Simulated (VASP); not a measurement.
These are LDA (Ceperley-Alder, Perdew-Zunger), VASP's LDA PAW potentials (set 64) (plane waves; VASP 6.6.1) values and carry that method's errors.

Gaps are without spin-orbit coupling.

Problem. Order these relaxed crystals by band gap, smallest first: LiCoS2, R3m (160); Li2Se, Fm-3m (225); Cd2TeSe, P3m1 (156); AlP, F-43m (216).

Solution. Cd2TeSe, P3m1 (156) (0.11 eV), LiCoS2, R3m (160) (0.44 eV), AlP, F-43m (216) (1.42 eV), Li2Se, Fm-3m (225) (2.74 eV)
